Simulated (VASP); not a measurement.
All values below come from optB86b-vdW, VASP's PBE PAW potentials (set 64) (plane waves; VASP).

The input files of a VASP run:

### POSCAR
```
ZnF2
1
    4.7138815176     0.0000000000     0.0000000000
    0.0000000000     4.7138815176     0.0000000000
    0.0000000000     0.0000000000     3.1398455168
Zn F
2 4
Direct
  1.0000000000   1.0000000000   0.0000000000
  0.5000000000   0.5000000000   0.5000000000
  0.3031691143   0.3031691143   0.0000000000
  0.8031691143   0.1968308857   0.5000000000
  0.1968308857   0.8031691143   0.5000000000
  0.6968308857   0.6968308857   1.0000000000
```

KPOINTS:
```
Automatic
0
G
  4 4 6
```

### INCAR
```
SYSTEM = ZnF2
PREC = Accurate
ENCUT = 520
EDIFF = 1E-6
NELM = 100
ALGO = Normal
LREAL = .FALSE.
LASPH = .TRUE.
ISMEAR = 0
SIGMA = 0.05
GGA = MK
PARAM1 = 0.1234
PARAM2 = 1.0
LUSE_VDW = .TRUE.
AGGAC = 0.0
LMAXMIX = 4
LWAVE = .FALSE.
LCHARG = .FALSE.
IBRION = 2
ISIF = 3
NSW = 60
EDIFFG = -0.02
```

POTCAR, in this order: Zn F (PBE.64 set). Program: vasp_std.

What VASP printed:

**OSZICAR**
```
       N       E                     dE             d eps       ncg     rms          rms(c)
DAV:   1     0.615480047770E+03    0.61548E+03   -0.27722E+04  1496   0.229E+03
DAV:   2     0.532810088281E+02   -0.56220E+03   -0.53864E+03  1682   0.536E+02
DAV:   3    -0.110180227827E+02   -0.64299E+02   -0.63960E+02  1705   0.194E+02
DAV:   4    -0.123583432298E+02   -0.13403E+01   -0.13389E+01  1698   0.302E+01
DAV:   5    -0.123707036653E+02   -0.12360E-01   -0.12360E-01  1726   0.279E+00    0.146E+01
DAV:   6    -0.962612046705E+01    0.27446E+01   -0.82993E+00  2362   0.470E+01    0.893E+00
DAV:   7    -0.974825824314E+01   -0.12214E+00   -0.22256E+00  1516   0.107E+01    0.551E+00
DAV:   8    -0.977863291292E+01   -0.30375E-01   -0.73029E-01  2346   0.185E+01    0.193E+00
DAV:   9    -0.971270594710E+01    0.65927E-01   -0.23285E-01  2539   0.149E+01    0.253E-01
DAV:  10    -0.971751152194E+01   -0.48056E-02   -0.61397E-02  2183   0.298E+00    0.248E-01
DAV:  11    -0.971696147939E+01    0.55004E-03   -0.55064E-03  2262   0.144E+00    0.867E-02
DAV:  12    -0.971708506673E+01   -0.12359E-03   -0.16499E-03  1558   0.308E-01    0.374E-02
DAV:  13    -0.971705599483E+01    0.29072E-04   -0.94615E-05  2134   0.146E-01    0.775E-03
DAV:  14    -0.971705628100E+01   -0.28617E-06   -0.10012E-05  1890   0.997E-02    0.617E-03
DAV:  15    -0.971705609495E+01    0.18605E-06   -0.63724E-06  1544   0.449E-02
   1 F= -.97170561E+01 E0= -.97170561E+01  d E =-.971706E+01
       N       E                     dE             d eps       ncg     rms          rms(c)
DAV:   1    -0.100665367261E+02   -0.34948E+00   -0.59366E+00  1832   0.351E+01    0.451E+00
DAV:   2    -0.975681697108E+01    0.30972E+00   -0.11525E+00  1830   0.123E+01    0.136E+00
DAV:   3    -0.973267867504E+01    0.24138E-01   -0.34735E-02  1685   0.626E+00    0.743E-01
DAV:   4    -0.972520197295E+01    0.74767E-02   -0.11257E-02  2383   0.226E+00    0.155E-01
DAV:   5    -0.972532522035E+01   -0.12325E-03   -0.48471E-03  1537   0.740E-01    0.450E-02
DAV:   6    -0.972530982280E+01    0.15398E-04   -0.11518E-04  1783   0.212E-01    0.154E-02
DAV:   7    -0.972531822262E+01   -0.83998E-05   -0.26915E-05  2083   0.569E-02    0.571E-03
DAV:   8    -0.972531798141E+01    0.24121E-06   -0.61248E-06  1584   0.224E-02
   2 F= -.97253180E+01 E0= -.97253180E+01  d E =-.826189E-02
       N       E                     dE             d eps       ncg     rms          rms(c)
DAV:   1    -0.974889852969E+01   -0.23580E-01   -0.38820E-01  1855   0.886E+00    0.117E+00
DAV:   2    -0.972832267875E+01    0.20576E-01   -0.79265E-02  1805   0.322E+00    0.342E-01
DAV:   3    -0.972678698800E+01    0.15357E-02   -0.22444E-03  1670   0.159E+00    0.186E-01
DAV:   4    -0.972630605496E+01    0.48093E-03   -0.85965E-04  2417   0.574E-01    0.408E-02
DAV:   5    -0.972631192780E+01   -0.58728E-05   -0.28725E-04  1565   0.207E-01    0.115E-02
DAV:   6    -0.972631127731E+01    0.65050E-06   -0.10404E-05  1684   0.762E-02    0.355E-03
DAV:   7    -0.972631198702E+01   -0.70972E-06   -0.18550E-06   986   0.136E-02
   3 F= -.97263120E+01 E0= -.97263120E+01  d E =-.925589E-02
```

### OUTCAR
```
------------------------ aborting loop because EDIFF is reached ----------------------------------------
  FORCE on cell =-STRESS in cart. coord.  units (eV):
  Direction    XX          YY          ZZ          XY          YZ          ZX
  --------------------------------------------------------------------------------------
  Total        0.0058606      0.0058606      0.0742384      0.0000000      0.0000000      0.0000000
  in kB        0.1321617      0.1321617      1.6741293      0.0000000      0.0000000      0.0000000
  external PRESSURE =       0.6461509 kB  Pullay stress =       0.0000000 kB
  volume of cell :       71.05
      direct lattice vectors                 reciprocal lattice vectors
     4.739345398  0.000000000  0.000000000     0.210999604  0.000000000  0.000000000
     0.000000000  4.739345398  0.000000000     0.000000000  0.210999604  0.000000000
     0.000000000  0.000000000  3.163104909     0.000000000  0.000000000  0.316145063
 POSITION                                       TOTAL-FORCE (eV/Angst)
 -----------------------------------------------------------------------------------
      0.00000      0.00000      0.00000        -0.000000      0.000000     -0.000000
      2.36967      2.36967      1.58155        -0.000000      0.000000     -0.000000
      1.43617      1.43617      0.00000         0.007608      0.007608     -0.000000
      3.80584      0.93350      1.58155         0.007608     -0.007608     -0.000000
      0.93350      3.80584      1.58155        -0.007608      0.007608     -0.000000
      3.30318      3.30318      0.00000        -0.007608     -0.007608      0.000000
 -----------------------------------------------------------------------------------
    total drift:                                0.000000      0.000000      0.000000
  FREE ENERGIE OF THE ION-ELECTRON SYSTEM (eV)
  ---------------------------------------------------
  free  energy   TOTEN  =        -9.7263119870 eV

  energy  without entropy=       -9.7263119870  energy(sigma->0) =       -9.72631199

 reached required accuracy - stopping structural energy minimisation
```
(Selected blocks of OUTCAR.)

### CONTCAR
```
ZnF2
   1.00000000000000
     4.7393453980481119    0.0000000000000000    0.0000000000000000
     0.0000000000000000    4.7393453980481119    0.0000000000000000
     0.0000000000000000    0.0000000000000000    3.1631049092125436
  Zn              F
     2     4
Direct
     0.0000000000000000    0.0000000000000000    0.0000000000000000
     0.5000000000000000    0.5000000000000000    0.5000000000000000
     0.3030308485109038    0.3030308485109038    0.0000000000000000
     0.8030308485109037    0.1969691514890963    0.5000000000000000
     0.1969691514890963    0.8030308485109037    0.5000000000000000
     0.6969691514890963    0.6969691514890963    0.0000000000000000
```

The compound is ZnF2 in the rutile structure. This run relaxes it. Symmetry was kept, so distortions that lower it aren't found. The start is the result of an earlier pass.
